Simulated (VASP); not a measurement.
# CuF (P4/mmm) in VASP: notebook

One crystal, CuF, is run at these levels: rSCAN, r2SCAN+D3(BJ)+U; tasks: density of states.

Program: VASP 6.6.1. These are calculated values, not measurements. Logs are shortened: lines on timing, memory, paths and dates and some standing lists are left out, and cuts for length are marked.

**1. The crystal as given**

Symmetry: P4/mmm, No. 123, tetragonal system. The conventional cell has a = 2.471 Å, b = 2.471 Å, c = 3.417 Å, α = 90.00°, β = 90.00°, γ = 90.00°. Cu (site symmetry 4/mmm) is surrounded by 8 F at 2.44 Å and 4 Cu at 2.47 Å. F (site symmetry 4/mmm) has 8 Cu at 2.44 Å and 4 F at 2.47 Å as nearest neighbours.

The cell was built by a generator and needn't be a form met in nature.

**2. Density of states, rSCAN (cell strained at random at fixed volume)**

The input, INCAR:

```
PREC = Accurate
ENCUT = 520
EDIFF = 1E-6
ISMEAR = -5
SIGMA = 0.1
LREAL = F
LASPH = T
NELM = 80
ALGO = Normal
ISIF = 2
LWAVE = F
LCHARG = F
LMAXMIX = 4
METAGGA = RSCAN
LMIXTAU = T
LORBIT = 10
NEDOS = 2001
```

The input, KPOINTS:

```
regular mesh
0
Gamma
  11 11 8
```

The input, POSCAR:

```
CuF
2.4323
    0.999762364840     -0.022593841220      0.000781153641
   -0.022593841220      1.028508818813      0.011201332073
    0.001080047691      0.015487398758      1.410721128150
Cu F
1 1
Direct
    0.0000000000      0.0000000000      0.0000000000
    0.5000000000      0.5000000000      0.5000000000
```

Potentials or basis: VASP PAW PBE potentials, release 64 (Cu, F).

Run with:

```sh
cat potpaw_PBE.64/Cu/POTCAR potpaw_PBE.64/F/POTCAR > POTCAR
mpirun -np 1 vasp_std > vasp.out
```

OUTCAR:

```text
PREC = Accurate
   ENCUT = 520
   EDIFF = 1E-6
   ISMEAR = -5
   LREAL = F
   LASPH = T
   NELM = 80
   ISIF = 2
   METAGGA = RSCAN
   LORBIT = 10

 ion  position               nearest neighbor table
   1  0.000  0.000  0.000-
   2  0.500  0.500  0.500-

  LATTYP: Found a triclinic cell.
 ALAT       =     3.4111798662
 B/A-ratio  =     0.7130505362
 C/A-ratio  =     1.0059583227
 COS(alpha) =     0.0012984263
 COS(beta)  =     0.0169506605
 COS(gamma) =     0.6803813819

  Lattice vectors:

 A1 = (  -2.3767670000,  -2.4466870000,  -0.0291450000)
 A2 = (  -2.4317220000,   0.0549550000,  -0.0019000000)
 A3 = (  -0.0026270000,  -0.0376700000,  -3.4312970000)

Analysis of symmetry for initial positions (statically):
=====================================================================
 Subroutine PRICEL returns:
 Original cell was already a primitive cell.

 Routine SETGRP: Setting up the symmetry group for a
 triclinic supercell.

 Subroutine GETGRP returns: Found  2 space group operations
 (whereof  2 operations were pure point group operations)
 out of a pool of  2 trial point group operations.

The static configuration has the point symmetry S_2 .

Analysis of symmetry for dynamics (positions and initial velocities):
=====================================================================
 Subroutine PRICEL returns:
 Original cell was already a primitive cell.

 Routine SETGRP: Setting up the symmetry group for a
 triclinic supercell.

 Subroutine GETGRP returns: Found  2 space group operations
 (whereof  2 operations were pure point group operations)
 out of a pool of  2 trial point group operations.

The dynamic configuration has the point symmetry S_2 .

 Subroutine INISYM returns: Found  2 space group operations
 (whereof  2 operations are pure point group operations),
 and found     1 'primitive' translations

----------------------------------------------------------------------------------------

                                     Primitive cell

  volume of cell :      20.8607

  direct lattice vectors                    reciprocal lattice vectors
     2.431722000 -0.054955000  0.001900000     0.411435901  0.009042759 -0.000414270
    -0.054955000  2.501642000  0.027245000     0.009042759  0.399983999 -0.004398090
     0.002627000  0.037670000  3.431297000    -0.000299624 -0.003180939  0.291470139

  length of vectors
     2.432343633  2.502393862  3.431504777     0.411535471  0.400110377  0.291487650

  position of ions in fractional coordinates (direct lattice)
     0.000000000  0.000000000  0.000000000
     0.500000000  0.500000000  0.500000000

  ion indices of the primitive-cell ions
   primitive index   ion index
                 1           1
                 2           2

----------------------------------------------------------------------------------------

 KPOINTS: regular mesh

Automatic generation of k-mesh.
 Grid dimensions read from file:
 generate k-points for:   11   11    8

 Generating k-lattice:

  Cartesian coordinates                     Fractional coordinates (reciprocal lattice)
     0.037403264  0.000822069 -0.000037661     0.090909091 -0.000000000  0.000000000
     0.000822069  0.036362182 -0.000399826     0.000000000  0.090909091  0.000000000
    -0.000037453 -0.000397617  0.036433767     0.000000000  0.000000000  0.125000000

  Length of vectors
     0.037412316  0.036373671  0.036435956

  Shift w.r.t. Gamma in fractional coordinates (k-lattice)
     0.000000000  0.000000000  0.000000000

 TETIRR: Found   2902 inequivalent tetrahedra from     5808

 Subroutine IBZKPT returns following result:
 ===========================================

 Found    485 irreducible k-points:

 Following reciprocal coordinates:
            Coordinates               Weight
  0.000000  0.000000  0.000000      1.000000
  0.090909 -0.000000 -0.000000      2.000000
  0.181818 -0.000000 -0.000000      2.000000
  0.272727 -0.000000 -0.000000      2.000000
  0.363636 -0.000000  0.000000      2.000000
  0.454545 -0.000000 -0.000000      2.000000
[... 16 lines left out ...]
  0.454545  0.181818  0.000000      2.000000
 -0.454545  0.181818  0.000000      2.000000
 [... further k-points ...]
   k-points           NKPTS =    485   k-points in BZ     NKDIM =    485   number of bands    NBANDS=     13
   number of dos      NEDOS =   2001   number of ions     NIONS =      2
   total plane-waves  NPLWV =  10080
   dimension x,y,z NGX =    18 NGY =   20 NGZ =   28
   dimension x,y,z NGXF=    36 NGYF=   40 NGZF=   56
   ions per type =               1   1
   NGX,Y,Z   is equivalent  to a cutoff of  12.30, 13.29, 13.57 a.u.
   NGXF,Y,Z  is equivalent  to a cutoff of  24.61, 26.57, 27.13 a.u.
 SYSTEM =  unknown system
   PREC   = accura    normal or accurate (medium, high low for compatibility)
   ISTART =      0    job   : 0-new  1-cont  2-samecut
   ICHARG =      2    charge: 1-file 2-atom 10-const
   ISPIN  =      1    spin polarized calculation?
   LNONCOLLINEAR =      F non collinear calculations
   LSORBIT =      F    spin-orbit coupling
   LASPH  =      T    aspherical Exc in radial PAW
   ENCUT  =  520.0 eV  38.22 Ry    6.18 a.u.   4.52  4.65  6.38*2*pi/ulx,y,z
   NELM   =     80;   NELMIN=  2; NELMDL= -5     # of ELM steps
   EDIFF  = 0.1E-05   stopping-criterion for ELM
   LREAL  =      F    real-space projection
   EDIFFG = 0.1E-04   stopping-criterion for IOM
   NSW    =      0    number of steps for IOM
   IBRION =     -1    ionic relax: 0-MD 1-quasi-New 2-CG
   NFREE  =      0    steps in history (QN), initial steepest desc. (CG)
   ISIF   =      2    stress and relaxation
   ISYM   =      2    0-nonsym 1-usesym 2-fastsym
   POTIM  = 0.5000    time-step for ionic-motion
   TEBEG  =    0.0;   TEEND  =   0.0 temperature during run
   PSTRESS=    0.0 pullay stress
   NELECT =      18.0000    total number of electrons
   NUPDOWN=      -1.0000    fix difference up-down
   EMIN   =  10.00;   EMAX   =-10.00  energy-range for DOS
   EFERMI =   0.00;   METHOD = LEGACY
   ISMEAR =    -5;   SIGMA  =   0.10  broadening in eV -4-tet -1-fermi 0-gaus
   EFERMI_NEDOS =   21; number of points for ismear=-14 and -15
   IALGO  =     38    algorithm
   IMIX   =      4    mixing-type and parameters
     AMIX     =   0.40;   BMIX     =  1.00
     AMIX_MAG =   1.60;   BMIX_MAG =  1.00
  volume/ion in A,a.u.               =      10.43        70.39
  Fermi-wavevector in a.u.,A,eV,Ry     =   1.558556  2.945245 33.049889  2.429098
  Thomas-Fermi vector in A             =   2.662044
   LORBIT       =     10    0 simple, 1 ext, 2 COOP (PROOUT), +10 PAW based schemes
   METAGGA = RSCAN    functional components
   LHFCALC =     F    Hartree Fock is set to
   AEXX    =    0.0000 exact exchange contribution
   IVDW    =     0    specifies the selected vdW correction
   LEPSILON=     F    determine dielectric tensor
   LRPA    =     F    only Hartree local field effects (RPA)
 non-spin polarized calculation
 Fermi weights with tetrahedron method with Bloechl corrections
  energy-cutoff  :      520.00
  volume of cell :       20.86
 maximum number of plane-waves:       580
 NGX is ok and might be reduce to    18
   NGX =  9   NGY =  9   NGZ = 13

 number of electron      17.9999996 magnetization

 Free energy of the ion-electron system (eV)
  ---------------------------------------------------
  ext. energy  EPLUGINS =         0.00000000
  ---------------------------------------------------
  free energy    TOTEN  =       -23.72330460 eV

  energy without entropy =      -23.72330460  energy(sigma->0) =      -23.72330460

 E-fermi :   4.0979     XC(G=0): -12.3882

 val. band max:        4.1141256051   @ k =  -0.4545   0.4545  -0.0000
 cond. band min:       4.0623523967   @ k =  -0.0909   0.0909   0.0000
 fundamental gap:     -0.0517732084
 Fermi energy:         4.0979074427

 k-point     1 :       0.0000    0.0000    0.0000
  band No.  band energies     occupation
      1     -20.5663      2.00000
      2      -1.2942      2.00000
      3       0.5126      2.00000
      4       1.0571      2.00000
      5       1.3795      2.00000
      6       1.4394      2.00000
      7       3.3828      2.00000
      8       3.4566      2.00000
      9       3.4898      2.00000
     10       3.6379      2.21754
     11      16.5980      0.00000
     12      18.5498      0.00000
     13      24.6172      0.00000

 k-point     2 :       0.0909   -0.0000   -0.0000
  band No.  band energies     occupation
      1     -20.5109      2.00000
      2      -1.2751      2.00000
      3       0.4510      2.00000
      4       0.9978      2.00000
      5       1.1180      2.00000
      6       1.6082      2.00000
      7       3.4001      2.00000
      8       3.4486      2.00000
      9       3.5893      2.00000
     10       3.8049      1.60951
     11      16.6234      0.00000
     12      18.6438      0.00000
     13      22.8503      0.00000

 k-point     3 :       0.1818   -0.0000   -0.0000
  band No.  band energies     occupation
      1     -20.3580      2.00000
      2      -1.2275      2.00000
      3      -0.4341      2.00000
      4       1.1134      2.00000
      5       1.3907      2.00000
      6       1.8662      2.00000
      7       3.4111      2.00000
      8       3.4502      2.00000
      9       3.4854      2.00000
     10       4.4016     -0.00525
     11      16.6624      0.00000
     12      18.3312      0.00000
     13      20.8592      0.00000
[... 305 lines left out ...]
 k-point    23 :       0.4545    0.1818    0.0000
  band No.  band energies     occupation
      1     -19.6798      2.00000
      2      -2.4628      2.00000
      3      -0.8336      2.00000
      4       0.4041      2.00000
      5       2.3963      2.00000
      6       2.5536      2.00000
      7       3.1229      2.00000
      8       3.4307      2.00000
      9       3.8080      2.00000
     10       8.7844      0.00000
     11      11.3322      0.00000
     12      17.5363      0.00000
     13      20.6886      0.00000

 k-point    24 :      -0.4545    0.1818    0.0000
  band No.  band energies     occupation
      1     -19.6857      2.00000
      2      -2.4386      2.00000
      3      -0.8200      2.00000
      4       0.4445      2.00000
      5       2.4318      2.00000
      6       2.4897      2.00000
      7       3.2270      2.00000
      8       3.2950      2.00000
      9       3.8049      2.00000
     10       8.4982      0.00000
     11      11.6410      0.00000
     12      17.5542      0.00000
     13      21.1309      0.00000

 [... further k-points ...]
[... 5 lines left out ...]
  --------------------------------------------------------------------------------------
  -------------------------------------------------------------------------------------
  Total        1.3155086      0.3894514     -2.7180440     -0.2346280      0.1386234      0.0308412
  in kB      101.0357109     29.9112424   -208.7553983    -18.0202637     10.6467637      2.3687124
  external PRESSURE =     -25.9361483 kB  Pullay stress =       0.0000000 kB

 VOLUME and BASIS-vectors are now :
 -----------------------------------------------------------------------------
  energy-cutoff  :      520.00
  volume of cell :       20.86
      direct lattice vectors                 reciprocal lattice vectors
     2.431722000 -0.054955000  0.001900000     0.411435901  0.009042759 -0.000414270
    -0.054955000  2.501642000  0.027245000     0.009042759  0.399983999 -0.004398090
     0.002627000  0.037670000  3.431297000    -0.000299624 -0.003180939  0.291470139

 POSITION                                       TOTAL-FORCE (eV/Angst)
 -----------------------------------------------------------------------------------
      0.00000      0.00000      0.00000         0.000000     -0.000000      0.000000
      1.18970      1.24218      1.73022        -0.000000      0.000000      0.000000
 -----------------------------------------------------------------------------------
    total drift:                                0.000000     -0.000000     -0.000000

  FREE ENERGIE OF THE ION-ELECTRON SYSTEM (eV)
  ---------------------------------------------------
  free  energy   TOTEN  =       -23.7233045964 eV

  energy  without entropy=      -23.7233045964  energy(sigma->0) =      -23.72330460

 total charge

# of ion       s       p       d       tot
------------------------------------------
    1        0.248   0.174   9.385   9.807
    2        1.753   4.302   0.000   6.055
--------------------------------------------------
tot          2.001   4.476   9.385  15.862
```

Run time: 14 min. Hardware: 1 thread of Intel Xeon Platinum 8259CL at 2.50GHz (Skylake/Cascade Lake), shared host; peak memory 0.26 GiB.

Results:

- Free energy: -23.7233 eV
- Pressure: -2.6 GPa
- Band gap on the k mesh: none (metal or under the smearing width)
- Valence electrons inside the program's atomic spheres: Cu 9.81; F 6.05

Stress tensor (GPa, compression positive):
```
 10.10  -1.80   0.24
 -1.80   2.99   1.06
  0.24   1.06 -20.88
```

Levels at points of the mesh, in eV from the Fermi level:
```
           k point  band 6  band 7  band 8  band 9  band 10  band 11  band 12  band 13
(0.00, 0.00, 0.00)   -2.66   -0.72   -0.64   -0.61    -0.46    12.50    14.45    20.52
(0.00, 0.00, 0.50)   -1.83   -0.46   -0.37   -0.25     3.03     6.17    19.67    21.17
```

States per cell in windows of 1 eV (zero at the Fermi level; states under -8 eV left out):
| from (eV) | total | Cu1_d | F2_p | Cu1_s | Cu1_p | F2_s | F2_d |
| --- | --- | --- | --- | --- | --- | --- | --- |
| -8.0 | 0.10 | 0.00 | 0.04 | 0.02 | 0.00 | 0.00 | 0.00 |
| -7.0 | 1.01 | 0.03 | 0.55 | 0.08 | 0.03 | 0.00 | 0.00 |
| -6.0 | 2.33 | 0.18 | 1.43 | 0.04 | 0.06 | 0.01 | 0.00 |
| -5.0 | 1.07 | 0.08 | 0.72 | 0.01 | 0.02 | 0.01 | 0.00 |
| -4.0 | 1.08 | 0.10 | 0.76 | 0.01 | 0.01 | 0.00 | 0.00 |
| -3.0 | 1.68 | 1.09 | 0.37 | 0.04 | 0.01 | 0.00 | 0.00 |
| -2.0 | 3.21 | 2.85 | 0.13 | 0.03 | 0.03 | 0.01 | 0.00 |
| -1.0 | 5.50 | 5.04 | 0.29 | 0.02 | 0.01 | 0.00 | 0.00 |
| 0.0 | 0.11 | 0.04 | 0.02 | 0.03 | 0.00 | 0.00 | 0.00 |
| 1.0 | 0.22 | 0.05 | 0.05 | 0.06 | 0.01 | 0.01 | 0.00 |
| 2.0 | 0.43 | 0.05 | 0.11 | 0.14 | 0.04 | 0.01 | 0.00 |
| 3.0 | 0.46 | 0.03 | 0.09 | 0.14 | 0.07 | 0.01 | 0.00 |
| 4.0 | 0.37 | 0.03 | 0.05 | 0.12 | 0.08 | 0.00 | 0.00 |
| 5.0 | 0.22 | 0.01 | 0.02 | 0.06 | 0.06 | 0.00 | 0.00 |
| 6.0 | 0.26 | 0.02 | 0.03 | 0.06 | 0.08 | 0.00 | 0.00 |
| 7.0 | 0.42 | 0.03 | 0.04 | 0.06 | 0.15 | 0.01 | 0.00 |

Caveat: the PAW data sets were made with another functional, which shifts forces and pressure a little; the run has no spin polarisation; semilocal functionals often make such compounds metallic where correlation or magnetic order opens a gap, which also shifts bond lengths; tetrahedron occupations give inexact forces and stress in metals.

(Continued in part 2 of 2.)
